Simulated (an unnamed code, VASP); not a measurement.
**CsSb2: VASP beside the unnamed code**

INCAR

```
SYSTEM = CsSb2
PREC = Accurate
ENCUT = 600
EDIFF = 1E-6
ISMEAR = 0
SIGMA = 0.1
LREAL = .False.
LASPH = .True.
NELM = 100
ALGO = Normal
ISIF = 3
LWAVE = .False.
LCHARG = .False.
GGA = PE
IBRION = 2
NSW = 90
EDIFFG = -0.04
```

Contents of KPOINTS:

```
regular mesh
0
Gamma
  6 6 4
  0 0 0
```

File POSCAR:

```
CsSb2
1.0
    4.6642108421      0.0000000000      0.0000000000
   -2.3321054210      4.0393250779      0.0000000000
    0.0000000000      0.0000000000      5.0361080521
Cs Sb
1 2
Direct
    0.0000000000      0.0000000000      0.0000000000
    0.3333333333      0.6666666667      0.5000000000
    0.6666666667      0.3333333333      0.5000000000
```

Input for the unnamed code:

```yaml
crystal:
  lattice:
    - [4.6642108421, 0.0, 0.0]
    - [-2.332105421, 4.0393250779, 0.0]
    - [0.0, 0.0, 5.0361080521]
  atoms:
    - { symbol: Cs, position: [0.0, 0.0, 0.0] }
    - { symbol: Sb, position: [0.3333333333, 0.6666666667, 0.5] }
    - { symbol: Sb, position: [0.6666666667, 0.3333333333, 0.5] }
basis:
  ecutwfc: 420
kpoints:
  mp_grid: { grid: [6, 6, 4] }
hamiltonian:
  xc: pbe
scf:
  occupations: { method: gaussian, width: 0.1 }
  lower_state_search: "off"
output:
  forces: true
  stress: true
  eigenvalues: true
relax:
  adjacent_minimum: "off"
  f_tol: 0.04
  max_steps: 70
  cell: { stress_tol: 0.4 }
```

Alike in both runs: task relaxation of cell and atoms; functional PBE; k mesh 6 × 6 × 4; occupations gaussian, width 0.1 eV; no spin polarisation.

|  | VASP | unnamed code |
| --- | --- | --- |
| version | VASP 6.6.1 | unnamed code |
| potentials or method | VASP PAW PBE potentials, release 64 (Cs_sv, Sb) | scalar-relativistic, plane waves, PAW |
| plane-wave cutoff (eV) | 600 | 420 |
| valence electrons in the cell | 19 | 39 |

```tsv
	VASP	unnamed code	unnamed code less VASP
gap on the k mesh at the Fermi level, each at its own relaxed structure (eV)	none	none	-
relaxed volume (Å³/atom)	45.85	45.25	-0.592
relaxed cell length with the largest relative difference (Å)	5.932	5.862	-0.0696
energy change over the relaxation (meV/atom)	-496	-488	+8.5
```

A gap of «none» marks a metal or a gap that the smearing closes. The two sets of potentials don't hold the same shells in valence.

Caveats: the volume moved by over 15 % (VASP). Spin-orbit coupling is left out, which matters for the levels of Cs, Sb.

Run times:

|  | VASP | unnamed code |
| --- | --- | --- |
| wall time | not given | 38 s |
| run on | 1 core | 1 thread |
| processor | Intel Xeon Platinum 8488C (Sapphire Rapids) | Arm Neoverse V1 |
| launch command | `mpirun -np 1 vasp_std > vasp.out` | `dft run input.yaml --threads 1 --pin off --max-ram 2560MiB --backend cpu --events-out ev --progress --plain --runs-dir out` |

Each time is that of a single run on a shared host, so it is rough. The unnamed code's time covers its whole relaxation, of 9 steps. The unnamed code was a development build.
